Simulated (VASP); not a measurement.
# Pd in VASP: relaxation of the atoms with LDA

Aim: the relaxation of the atoms of Pd with LDA.

Program: VASP 6.6.1. These are calculated values, not measurements. Logs are shortened: lines on timing, memory, paths and dates and some standing lists are left out, and cuts for length are marked.

## 1. The cell of the first run

The cell holds a slab with vacuum, 5 atoms: a = 2.715 Å, b = 2.715 Å, c = 22.679 Å, α = 90.00°, β = 90.00°, γ = 60.00°.

## 2. Relaxation of the atoms, LDA

Contents of INCAR:

```
SYSTEM = Pd
PREC = Accurate
ENCUT = 520
EDIFF = 1E-7
ISMEAR = -1
SIGMA = 0.05
LREAL = .FALSE.
LASPH = .TRUE.
NELM = 60
ALGO = Normal
ISIF = 2
LWAVE = .FALSE.
LCHARG = .FALSE.
IBRION = 2
NSW = 60
EDIFFG = -0.02
KPAR = 4
```

Contents of KPOINTS:

```
Automatic mesh
0
G
  18 18 1
  0 0 0
```

Contents of POSCAR:

```
Pd
1.0
    2.7154662350      0.0000000000      0.0000000000
    1.3577331175      2.3516627427      0.0000000000
    0.0000000000      0.0000000000     22.6789731686
Pd
5
Selective dynamics
Direct
    0.0000000000      0.0000000000      0.6955263920  T T T
    0.6666666670      0.6666666670      0.5977631960  F F F
    0.3333333330      0.3333333330      0.5000000000  F F F
    0.0000000000      0.0000000000      0.4022368040  F F F
    0.6666666670      0.6666666670      0.3044736080  T T T
```

Potentials or basis: VASP PAW LDA potentials, release 64 (Pd).

The run is started by

```console
$ cat potpaw_LDA.64/Pd/POTCAR > POTCAR
$ mpirun -np 4 vasp_std > vasp.out
```

OUTCAR:

```text
SYSTEM = Pd
   PREC = Accurate
   ENCUT = 520
   EDIFF = 1E-7
   ISMEAR = -1
   LREAL = .FALSE.
   LASPH = .TRUE.
   NELM = 60
   ISIF = 2
   IBRION = 2
   NSW = 60
   EDIFFG = -0.02

 ion  position               nearest neighbor table
   1  0.000  0.000  0.696-   2 2.72   2 2.72   2 2.72
   2  0.667  0.667  0.598-   1 2.72   3 2.72   3 2.72   1 2.72   1 2.72   3 2.72
   3  0.333  0.333  0.500-   4 2.72   2 2.72   2 2.72   4 2.72   4 2.72   2 2.72
   4  0.000  0.000  0.402-   5 2.72   3 2.72   5 2.72   3 2.72   5 2.72   3 2.72
   5  0.667  0.667  0.304-   4 2.72   4 2.72   4 2.72

  LATTYP: Found a hexagonal cell.
 ALAT       =     2.7154662351
 C/A-ratio  =     8.3517787391

  Lattice vectors:

 A1 = (  -1.3577331175,  -2.3516627427,   0.0000000000)
 A2 = (   2.7154662350,   0.0000000000,   0.0000000000)
 A3 = (   0.0000000000,   0.0000000000,  22.6789731686)

Analysis of symmetry for initial positions (statically):
=====================================================================
 Subroutine PRICEL returns:
 Original cell was already a primitive cell.

 Routine SETGRP: Setting up the symmetry group for a
 hexagonal supercell.

 Subroutine GETGRP returns: Found 12 space group operations
 (whereof  6 operations were pure point group operations)
 out of a pool of 24 trial point group operations.

The static configuration has the point symmetry C_3v.
 The point group associated with its full space group is D_3d.

Analysis of symmetry for dynamics (positions and initial velocities):
=====================================================================
 Subroutine PRICEL returns:
 Original cell was already a primitive cell.

 Routine SETGRP: Setting up the symmetry group for a
 hexagonal supercell.

 Subroutine GETGRP returns: Found 12 space group operations
 (whereof  6 operations were pure point group operations)
 out of a pool of 24 trial point group operations.

The dynamic configuration has the point symmetry C_3v.
 The point group associated with its full space group is D_3d.

Analysis of constrained symmetry for selective dynamics:
=====================================================================
 Subroutine PRICEL returns:
 Original cell was already a primitive cell.

[... 107 lines left out ...]
   ICHARG =      2    charge: 1-file 2-atom 10-const
   ISPIN  =      1    spin polarized calculation?
   LNONCOLLINEAR =      F non collinear calculations
   LSORBIT =      F    spin-orbit coupling
   LASPH  =      T    aspherical Exc in radial PAW
   ENCUT  =  520.0 eV  38.22 Ry    6.18 a.u.   5.05  5.05 42.17*2*pi/ulx,y,z
   NELM   =     60;   NELMIN=  2; NELMDL= -5     # of ELM steps
   EDIFF  = 0.1E-06   stopping-criterion for ELM
   LREAL  =      F    real-space projection
   EDIFFG = -.2E-01   stopping-criterion for IOM
   NSW    =     60    number of steps for IOM
   IBRION =      2    ionic relax: 0-MD 1-quasi-New 2-CG
   NFREE  =      1    steps in history (QN), initial steepest desc. (CG)
   ISIF   =      2    stress and relaxation
   ISYM   =      2    0-nonsym 1-usesym 2-fastsym
   POTIM  = 0.5000    time-step for ionic-motion
   TEBEG  =    0.0;   TEEND  =   0.0 temperature during run
   PSTRESS=    0.0 pullay stress
   NELECT =      50.0000    total number of electrons
   NUPDOWN=      -1.0000    fix difference up-down
   EMIN   =  10.00;   EMAX   =-10.00  energy-range for DOS
   EFERMI =   0.00;   METHOD = LEGACY
   ISMEAR =    -1;   SIGMA  =   0.05  broadening in eV -4-tet -1-fermi 0-gaus
   EFERMI_NEDOS =   21; number of points for ismear=-14 and -15
   IALGO  =     38    algorithm
   IMIX   =      4    mixing-type and parameters
     AMIX     =   0.40;   BMIX     =  1.00
     AMIX_MAG =   1.60;   BMIX_MAG =  1.00
  volume/ion in A,a.u.               =      28.96       195.47
  Fermi-wavevector in a.u.,A,eV,Ry     =   1.148464  2.170281 17.945657  1.318969
  Thomas-Fermi vector in A             =   2.285138
   LORBIT       =      0    0 simple, 1 ext, 2 COOP (PROOUT), +10 PAW based schemes
   GGA     = CA    functional components
   LHFCALC =     F    Hartree Fock is set to
   AEXX    =    0.0000 exact exchange contribution
   IVDW    =     0    specifies the selected vdW correction
   LEPSILON=     F    determine dielectric tensor
   LRPA    =     F    only Hartree local field effects (RPA)
 conjugate gradient relaxation of ions
 non-spin polarized calculation
  energy-cutoff  :      520.00
  volume of cell :      144.82
 maximum number of plane-waves:      3951
   NGX = 11   NGY = 11   NGZ = 85

 number of electron      50.0000001 magnetization

 Free energy of the ion-electron system (eV)
  ---------------------------------------------------
  ext. energy  EPLUGINS =         0.00000000
  ---------------------------------------------------
  free energy    TOTEN  =       -31.03291641 eV

  energy without entropy =      -30.93609856  energy(sigma->0) =      -30.98450748

 E-fermi :   2.1627     XC(G=0):  -7.5364

 val. band max:        2.1620230034   @ k =   0.5000  -0.0000   0.0000
 cond. band min:       2.1645264492   @ k =   0.5000   0.0556   0.0000
 fundamental gap:      0.0025034458
 Fermi energy:         2.1626803309

 k-point     1 :       0.0000    0.0000    0.0000
  band No.  band energies     occupation
      1      -5.0624      2.00000
      2      -4.2017      2.00000
      3      -3.5137      2.00000
      4      -3.2121      2.00000
      5      -3.1363      2.00000
      6      -0.9760      2.00000
[... 781 lines left out ...]
     29       6.6310      0.00000
     30       7.7994      0.00000

 [... further k-points ...]
[... 5 lines left out ...]
  --------------------------------------------------------------------------------------
  -------------------------------------------------------------------------------------
  Total       -2.6425198     -2.6425198     -0.1957239      0.0000000      0.0000000      0.0000000
  in kB      -29.2338485    -29.2338485     -2.1652682      0.0000000      0.0000000      0.0000000
  external PRESSURE =     -20.2109884 kB  Pullay stress =       0.0000000 kB

 VOLUME and BASIS-vectors are now :
 -----------------------------------------------------------------------------
  energy-cutoff  :      520.00
  volume of cell :      144.82
      direct lattice vectors                 reciprocal lattice vectors
     2.715466235  0.000000000  0.000000000     0.368260885 -0.212615521  0.000000000
     1.357733118  2.351662743  0.000000000     0.000000000  0.425231043  0.000000000
     0.000000000  0.000000000 22.678973169     0.000000000  0.000000000  0.044093707

 POSITION                                       TOTAL-FORCE (eV/Angst)
 -----------------------------------------------------------------------------------
      0.00000      0.00000     15.77382        -0.000000      0.000000      0.019320
      2.71547      1.56778     13.55666         0.000000      0.000000     -0.073677
      1.35773      0.78389     11.33949        -0.000000     -0.000000      0.000000
      0.00000      0.00000      9.12232        -0.000000     -0.000000      0.073677
      2.71547      1.56778      6.90515         0.000000     -0.000000     -0.019320
 -----------------------------------------------------------------------------------
    total drift:                               -0.000000     -0.000000     -0.000003

  FREE ENERGIE OF THE ION-ELECTRON SYSTEM (eV)
  ---------------------------------------------------
  free  energy   TOTEN  =       -31.0329164050 eV

  energy  without entropy=      -30.9360985608  energy(sigma->0) =      -30.98450748

 reached required accuracy - stopping structural energy minimisation
```

OSZICAR:

```text
N       E                     dE             d eps       ncg     rms          rms(c)
DAV:   1     0.332964178324E+03    0.33296E+03   -0.24388E+04  2220   0.150E+03
DAV:   2    -0.179301523866E+02   -0.35089E+03   -0.33343E+03  2526   0.326E+02
DAV:   3    -0.321373184512E+02   -0.14207E+02   -0.13030E+02  2720   0.610E+01
[... 19 lines left out ...]
DAV:  23    -0.310329131388E+02   -0.99203E-05   -0.45188E-07  1660   0.220E-03    0.820E-04
DAV:  24    -0.310329154874E+02   -0.23486E-05   -0.99798E-08  1444   0.168E-03    0.528E-04
DAV:  25    -0.310329161906E+02   -0.70321E-06   -0.26442E-08  1318   0.873E-04    0.211E-04
DAV:  26    -0.310329163530E+02   -0.16241E-06   -0.79839E-09  1284   0.436E-04    0.908E-05
DAV:  27    -0.310329164050E+02   -0.52024E-07   -0.30620E-09  1272   0.239E-04
   1 F= -.31032916E+02 E0= -.30984507E+02  d E =-.310329E+02
```

It took 60 s on 4 MPI ranks of AMD EPYC 7R13 (Zen 3), shared host; peak memory 0.26 GiB.

What came out:

| Item | Value |
| --- | --- |
| Free energy | -31.0329 eV |
| Band gap on the k mesh | zero (bands 25 and 26 overlap by 1.11 eV) |

Final structure:
```xyz
5
Lattice="2.7155 0.0000 0.0000 1.3577 2.3517 0.0000 0.0000 0.0000 22.6790" Properties=species:S:1:pos:R:3 pbc="T T T"
Pd    0.0000    0.0000   15.7738
Pd    2.7155    1.5678   13.5567
Pd    1.3577    0.7839   11.3395
Pd    0.0000    0.0000    9.1223
Pd    2.7155    1.5678    6.9051
```

Levels at points of the mesh, in eV from the Fermi level:
```tsv
k point	band 23	band 24	band 25	band 26	band 27	band 28
(0.00, 0.00, 0.00)	-1.19	-0.81	-0.81	-0.31	-0.31	-0.05
(0.50, 0.00, 0.00)	0.19	0.36	0.37	1.60	2.83	3.57
```

Caveat: the relaxation stopped at its first step, so nothing moved; there is no dipole correction, which matters where the two faces differ.
